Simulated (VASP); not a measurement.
# GaF (F-43m) in VASP: settings compared

Aim: see how the results for GaF move with the level of theory and the settings. Levels: vdW-DF, rev-vdW-DF2, BEEF-vdW, vdW-DF-cx, optB88-vdW. Tasks: relaxation of cell and atoms.

Everything below comes from runs of VASP 6.6.1. Logs are shortened: lines on timing, memory, paths and dates and some standing lists are left out, and cuts for length are marked.

### Step 1. Starting point

The structure is cubic, space group F-43m (No. 216). Conventional cell: a = 5.154 Å, b = 5.154 Å, c = 5.154 Å, α = 90.00°, β = 90.00°, γ = 90.00°. Ga (site symmetry -43m) has 4 F at 2.23 Å as nearest neighbours. F (site symmetry -43m) has 4 Ga at 2.23 Å as nearest neighbours.

The cell was built by a generator and needn't be a form met in nature.

### Step 2. Relaxation of cell and atoms, vdW-DF

INCAR reads:

```
SYSTEM = GaF
PREC = Accurate ; ENCUT = 600
EDIFF = 1E-6 ; ISMEAR = -1
SIGMA = 0.05 ; LREAL = .FALSE.
LASPH = .TRUE. ; NELM = 80
ALGO = Normal ; ISIF = 3
LWAVE = .FALSE. ; LCHARG = .FALSE.
GGA = RE ; LUSE_VDW = .TRUE.
AGGAC = 0.0 ; IBRION = 2
NSW = 40 ; EDIFFG = -0.01
```

KPOINTS reads:

```
Automatic mesh
0
G
  9 9 9
  0 0 0
```

POSCAR reads:

```
GaF
1.0
    0.0000000000      2.5769602800      2.5769602800
    2.5769602800      0.0000000000      2.5769602800
    2.5769602800      2.5769602800      0.0000000000
Ga F
1 1
Direct
    0.2500000000      0.2500000000      0.2500000000
    0.0000000000      0.0000000000      0.0000000000
```

Potentials or basis: VASP PAW PBE potentials, release 64 (Ga_d, F).

Run with:

```sh
$ cat potpaw_PBE.64/Ga_d/POTCAR potpaw_PBE.64/F/POTCAR > POTCAR
$ mpirun -np 1 vasp_std > vasp.out
```

OUTCAR:

```text
SYSTEM = GaF
   PREC = Accurate
   ENCUT = 600
   EDIFF = 1E-6
   ISMEAR = -1
   LREAL = .FALSE.
   LASPH = .TRUE.
   NELM = 80
   ISIF = 3
   GGA = RE
   IBRION = 2
   NSW = 40
   EDIFFG = -0.01

 ion  position               nearest neighbor table
   1  0.250  0.250  0.250-   2 2.23   2 2.23   2 2.23   2 2.23
   2  0.000  0.000  0.000-   1 2.23   1 2.23   1 2.23   1 2.23

  LATTYP: Found a face centered cubic cell.
 ALAT       =     5.1539205600

  Lattice vectors:

 A1 = (   0.0000000000,   2.5769602800,   2.5769602800)
 A2 = (   2.5769602800,   0.0000000000,   2.5769602800)
 A3 = (   2.5769602800,   2.5769602800,   0.0000000000)

Analysis of symmetry for initial positions (statically):
=====================================================================
 Subroutine PRICEL returns:
 Original cell was already a primitive cell.

 Routine SETGRP: Setting up the symmetry group for a
 face centered cubic supercell.

 Subroutine GETGRP returns: Found 24 space group operations
 (whereof 24 operations were pure point group operations)
 out of a pool of 48 trial point group operations.

The static configuration has the point symmetry T_d .

Analysis of symmetry for dynamics (positions and initial velocities):
=====================================================================
 Subroutine PRICEL returns:
 Original cell was already a primitive cell.

 Routine SETGRP: Setting up the symmetry group for a
 face centered cubic supercell.

 Subroutine GETGRP returns: Found 24 space group operations
 (whereof 24 operations were pure point group operations)
 out of a pool of 48 trial point group operations.

The dynamic configuration has the point symmetry T_d .

 Subroutine INISYM returns: Found 24 space group operations
 (whereof 24 operations are pure point group operations),
 and found     1 'primitive' translations

----------------------------------------------------------------------------------------

                                     Primitive cell

  volume of cell :      34.2258

  direct lattice vectors                    reciprocal lattice vectors
     0.000000000  2.576960280  2.576960280    -0.194027050  0.194027050  0.194027050
     2.576960280  0.000000000  2.576960280     0.194027050 -0.194027050  0.194027050
     2.576960280  2.576960280  0.000000000     0.194027050  0.194027050 -0.194027050

  length of vectors
     3.644372178  3.644372178  3.644372178     0.336064708  0.336064708  0.336064708

  position of ions in fractional coordinates (direct lattice)
     0.250000000  0.250000000  0.250000000
     0.000000000  0.000000000  0.000000000

  ion indices of the primitive-cell ions
   primitive index   ion index
                 1           1
                 2           2

----------------------------------------------------------------------------------------

 KPOINTS: Automatic mesh

Automatic generation of k-mesh.
 Grid dimensions read from file:
 generate k-points for:    9    9    9

 Generating k-lattice:

  Cartesian coordinates                     Fractional coordinates (reciprocal lattice)
    -0.021558561  0.021558561  0.021558561     0.111111111  0.000000000  0.000000000
     0.021558561 -0.021558561  0.021558561     0.000000000  0.111111111  0.000000000
     0.021558561  0.021558561 -0.021558561     0.000000000  0.000000000  0.111111111

  Length of vectors
     0.037340523  0.037340523  0.037340523

  Shift w.r.t. Gamma in fractional coordinates (k-lattice)
     0.000000000  0.000000000  0.000000000

 Subroutine IBZKPT returns following result:
 ===========================================

 Found     35 irreducible k-points:

 Following reciprocal coordinates:
            Coordinates               Weight
  0.000000  0.000000  0.000000      1.000000
  0.111111  0.000000  0.000000      8.000000
  0.222222  0.000000  0.000000      8.000000
  0.333333  0.000000  0.000000      8.000000
  0.444444  0.000000  0.000000      8.000000
  0.111111  0.111111  0.000000      6.000000
[... 16 lines left out ...]
 -0.333333  0.333333  0.000000     12.000000
  0.444444  0.444444  0.000000      6.000000
 [... further k-points ...]
   k-points           NKPTS =     35   k-points in BZ     NKDIM =     35   number of bands    NBANDS=     14
   number of dos      NEDOS =    301   number of ions     NIONS =      2
   total plane-waves  NPLWV =  27000
   dimension x,y,z NGX =    30 NGY =   30 NGZ =   30
   dimension x,y,z NGXF=    60 NGYF=   60 NGZF=   60
   ions per type =               1   1
   NGX,Y,Z   is equivalent  to a cutoff of  13.69, 13.69, 13.69 a.u.
   NGXF,Y,Z  is equivalent  to a cutoff of  27.37, 27.37, 27.37 a.u.
 SYSTEM =  GaF
   PREC   = accura    normal or accurate (medium, high low for compatibility)
   ISTART =      0    job   : 0-new  1-cont  2-samecut
   ICHARG =      2    charge: 1-file 2-atom 10-const
   ISPIN  =      1    spin polarized calculation?
   LNONCOLLINEAR =      F non collinear calculations
   LSORBIT =      F    spin-orbit coupling
   LASPH  =      T    aspherical Exc in radial PAW
   ENCUT  =  600.0 eV  44.10 Ry    6.64 a.u.   7.28  7.28  7.28*2*pi/ulx,y,z
   NELM   =     80;   NELMIN=  2; NELMDL= -5     # of ELM steps
   EDIFF  = 0.1E-05   stopping-criterion for ELM
   LREAL  =      F    real-space projection
   EDIFFG = -.1E-01   stopping-criterion for IOM
   NSW    =     40    number of steps for IOM
   IBRION =      2    ionic relax: 0-MD 1-quasi-New 2-CG
   NFREE  =      1    steps in history (QN), initial steepest desc. (CG)
   ISIF   =      3    stress and relaxation
   ISYM   =      2    0-nonsym 1-usesym 2-fastsym
   POTIM  = 0.5000    time-step for ionic-motion
   TEBEG  =    0.0;   TEEND  =   0.0 temperature during run
   PSTRESS=    0.0 pullay stress
   NELECT =      20.0000    total number of electrons
   NUPDOWN=      -1.0000    fix difference up-down
   EMIN   =  10.00;   EMAX   =-10.00  energy-range for DOS
   EFERMI =   0.00;   METHOD = LEGACY
   ISMEAR =    -1;   SIGMA  =   0.05  broadening in eV -4-tet -1-fermi 0-gaus
   EFERMI_NEDOS =   21; number of points for ismear=-14 and -15
   IALGO  =     38    algorithm
   IMIX   =      4    mixing-type and parameters
     AMIX     =   0.40;   BMIX     =  1.00
     AMIX_MAG =   1.60;   BMIX_MAG =  1.00
  volume/ion in A,a.u.               =      17.11       115.48
  Fermi-wavevector in a.u.,A,eV,Ry     =   1.368675  2.586421 25.487415  1.873272
  Thomas-Fermi vector in A             =   2.494618
   LORBIT       =      0    0 simple, 1 ext, 2 COOP (PROOUT), +10 PAW based schemes
   GGA     = RE    functional components
   LHFCALC =     F    Hartree Fock is set to
   AEXX    =    0.0000 exact exchange contribution
   IVDW_NL    =     1    kernel type
   BPARAM     = 6.3000
   IVDW    =     0    specifies the selected vdW correction
   LEPSILON=     F    determine dielectric tensor
   LRPA    =     F    only Hartree local field effects (RPA)
 conjugate gradient relaxation of ions
 non-spin polarized calculation
  energy-cutoff  :      600.00
  volume of cell :       34.23
 maximum number of plane-waves:      1158
 NGX is ok and might be reduce to    30
   NGX = 15   NGY = 15   NGZ = 15

--------------------------------------- Ionic step        1  -------------------------------------------

 number of electron      19.9999992 magnetization

 Free energy of the ion-electron system (eV)
  ---------------------------------------------------
  ext. energy  EPLUGINS =         0.00000000
  ---------------------------------------------------
  free energy    TOTEN  =        -1.26415449 eV

  energy without entropy =       -1.26415423  energy(sigma->0) =       -1.26415436

------------------------ aborting loop because EDIFF is reached ----------------------------------------

  FORCE on cell =-STRESS in cart. coord.  units (eV):
  Direction    XX          YY          ZZ          XY          YZ          ZX
  --------------------------------------------------------------------------------------
  -------------------------------------------------------------------------------------
  Total        3.8128121      3.8128121      3.8128121      0.0000000     -0.0000000      0.0000000
  in kB      178.4854490    178.4854490    178.4854490      0.0000000     -0.0000000      0.0000000
  external PRESSURE =     178.4854490 kB  Pullay stress =       0.0000000 kB
[... 61 lines left out ...]
Total vdW correction in eV:      4.7919941

--------------------------------------- Ionic step        3  -------------------------------------------

 number of electron      19.9999997 magnetization

 E-fermi :  -0.0164     XC(G=0):  -7.4122

 val. band max:       -1.1619931594   @ k =  -0.4444   0.4444   0.0000
 cond. band min:       1.7731363898   @ k =   0.4444   0.4444   0.0000
 fundamental gap:      2.9351295491
 Fermi energy:        -0.0163952117

 k-point     1 :       0.0000    0.0000    0.0000
  band No.  band energies     occupation
      1     -22.0832      2.00000
      2     -14.4457      2.00000
      3     -14.4457      2.00000
      4     -14.4457      2.00000
      5     -14.4361      2.00000
      6     -14.4361      2.00000
      7      -4.6166      2.00000
      8      -3.5742      2.00000
      9      -3.5741      2.00000
     10      -3.5741      2.00000
     11       5.3013      0.00000
     12       5.3013      0.00000
     13       5.3014      0.00000
     14       8.5244      0.00000
[... 375 lines left out ...]
 k-point    24 :       0.4444    0.4444    0.0000
  band No.  band energies     occupation
      1     -22.0479      2.00000
      2     -14.4437      2.00000
      3     -14.4307      2.00000
      4     -14.4288      2.00000
      5     -14.4288      2.00000
      6     -14.4248      2.00000
      7      -5.3550      2.00000
      8      -3.8947      2.00000
      9      -3.8947      2.00000
     10      -1.2469      2.00000
     11       1.7731      0.00000
     12       4.9195      0.00000
     13       4.9195      0.00000
     14       6.9925      0.00000

 [... further k-points ...]
[... 5 lines left out ...]
  --------------------------------------------------------------------------------------
  -------------------------------------------------------------------------------------
  Total       -0.6465088     -0.6465088     -0.6465088     -0.0000000      0.0000000     -0.0000000
  in kB      -19.9658789    -19.9658789    -19.9658789     -0.0000000      0.0000000     -0.0000000
  external PRESSURE =     -19.9658789 kB  Pullay stress =       0.0000000 kB
[... 17 lines left out ...]
  FREE ENERGIE OF THE ION-ELECTRON SYSTEM (eV)
  ---------------------------------------------------
  free  energy   TOTEN  =        -1.8367058344 eV

  energy  without entropy=       -1.8367058344  energy(sigma->0) =       -1.83670583

Total vdW correction in eV:      4.9110915

[... ionic steps 4 to 16 ...]

--------------------------------------- Ionic step       17  -------------------------------------------

 number of electron      19.9999987 magnetization

------------------------ aborting loop because EDIFF is reached ----------------------------------------

  FORCE on cell =-STRESS in cart. coord.  units (eV):
  Direction    XX          YY          ZZ          XY          YZ          ZX
  --------------------------------------------------------------------------------------
  -------------------------------------------------------------------------------------
  Total        0.0205195      0.0205195      0.0205195     -0.0000000     -0.0000000      0.0000000
  in kB        0.6846285      0.6846285      0.6846285     -0.0000000     -0.0000000      0.0000000
  external PRESSURE =       0.6846285 kB  Pullay stress =       0.0000000 kB
[... 61 lines left out ...]
Total vdW correction in eV:      4.8527193

--------------------------------------- Ionic step       19  -------------------------------------------

 number of electron      19.9999988 magnetization

 Free energy of the ion-electron system (eV)
  ---------------------------------------------------
  ext. energy  EPLUGINS =         0.00000000
  ---------------------------------------------------
  free energy    TOTEN  =        -1.86145099 eV

  energy without entropy =       -1.86145099  energy(sigma->0) =       -1.86145099

 E-fermi :   0.5951     XC(G=0):  -7.7126

 val. band max:       -0.5447699478   @ k =  -0.4444   0.4444   0.0000
 cond. band min:       2.1724343281   @ k =   0.4444   0.4444   0.0000
 fundamental gap:      2.7172042759
 Fermi energy:         0.5951371677

 k-point     1 :       0.0000    0.0000    0.0000
  band No.  band energies     occupation
      1     -21.9829      2.00000
      2     -13.9488      2.00000
      3     -13.9488      2.00000
      4     -13.9488      2.00000
      5     -13.9332      2.00000
      6     -13.9332      2.00000
      7      -4.2384      2.00000
      8      -3.4296      2.00000
      9      -3.4296      2.00000
     10      -3.4296      2.00000
     11       6.0091      0.00000
     12       6.0091      0.00000
     13       6.0092      0.00000
     14       9.4936      0.00000
[... 375 lines left out ...]
 k-point    24 :       0.4444    0.4444    0.0000
  band No.  band energies     occupation
      1     -21.9364      2.00000
      2     -13.9441      2.00000
      3     -13.9262      2.00000
      4     -13.9257      2.00000
      5     -13.9257      2.00000
      6     -13.9196      2.00000
      7      -5.2185      2.00000
      8      -3.7913      2.00000
      9      -3.7913      2.00000
     10      -0.6488      2.00000
     11       2.1724      0.00000
     12       5.6176      0.00000
     13       5.6176      0.00000
     14       7.5088      0.00000

 [... further k-points ...]
[... 5 lines left out ...]
  --------------------------------------------------------------------------------------
  -------------------------------------------------------------------------------------
  Total        0.0142615      0.0142615      0.0142615      0.0000000     -0.0000000      0.0000000
  in kB        0.4753021      0.4753021      0.4753021      0.0000000     -0.0000000      0.0000000
  external PRESSURE =       0.4753021 kB  Pullay stress =       0.0000000 kB
[... 17 lines left out ...]
  FREE ENERGIE OF THE ION-ELECTRON SYSTEM (eV)
  ---------------------------------------------------
  free  energy   TOTEN  =        -1.8614509869 eV

  energy  without entropy=       -1.8614509869  energy(sigma->0) =       -1.86145099

Total vdW correction in eV:      4.8532938

 reached required accuracy - stopping structural energy minimisation
```

Wall time 10 min (1 thread of Intel Xeon Platinum 8259CL at 2.50GHz (Skylake/Cascade Lake), shared host); peak memory 0.36 GiB.

Results:

| Item | Value |
| --- | --- |
| Free energy | -1.8615 eV |
| Relaxed volume | 24.04 Å³/atom |
| Relaxed cell | a = 4.081 Å, b = 4.081 Å, c = 4.081 Å, α = 60.00°, β = 60.00°, γ = 60.00° |
| Space group after relaxing (to 0.05 Å) | F-43m (No. 216) |
| Energy gained by relaxing | 298.6 meV/atom |
| Ionic steps | 19 |
| Pressure after relaxing | 0.0 GPa |
| Band gap on the k mesh | 2.72 eV, indirect (least direct gap 2.75 eV) |

The path:
```tsv
step	energy change (eV)	largest force (eV/Å)	pressure (GPa)	volume (Å³)
1	0.0000	0.0000	17.85	34.23
2	-0.5694	0.0000	2.57	44.56
3	-0.5726	0.0000	-2.00	51.88
4	-0.5973	0.0000	-0.10	48.31
5	-0.5973	0.0000	0.11	48.00
6	-0.5973	0.0000	0.12	48.00
7	-0.5973	0.0000	0.12	48.00
8	-0.5973	0.0000	0.10	48.00
9	-0.5973	0.0000	0.11	48.00
10	-0.5973	0.0000	0.11	48.00
11	-0.5973	0.0000	0.11	48.00
12	-0.5973	0.0000	0.11	48.00
13	-0.5973	0.0000	0.11	48.00
14	-0.5973	0.0000	0.12	48.00
15	-0.5973	0.0000	0.12	48.01
16	-0.5973	0.0000	0.09	48.01
17	-0.5973	0.0000	0.07	48.02
18	-0.5973	0.0000	0.08	48.04
19	-0.5973	0.0000	0.05	48.07
```

Final structure:
```yaml
crystal:
  lattice:
    - [0.00000, 2.88597, 2.88597]
    - [2.88597, 0.00000, 2.88597]
    - [2.88597, 2.88597, 0.00000]
  atoms:
    - { symbol: Ga, position: [0.25000, 0.25000, 0.25000] }
    - { symbol: F, position: [0.00000, 0.00000, 0.00000] }
```

Levels at points of the mesh, in eV from the valence-band top:
| k point | band 7 | band 8 | band 9 | band 10 | band 11 | band 12 | band 13 | band 14 |
| --- | --- | --- | --- | --- | --- | --- | --- | --- |
| (0.00, 0.00, 0.00) | -3.69 | -2.88 | -2.88 | -2.88 | 6.55 | 6.55 | 6.55 | 10.04 |

Caveat: the volume moved by over 15 % at a fixed basis, so the end points are rough; the PAW data sets were made with another functional, which shifts forces and pressure a little; an odd mesh through Γ misses points on the zone boundary, where band edges often lie.

(Continued in part 2 of 2.)
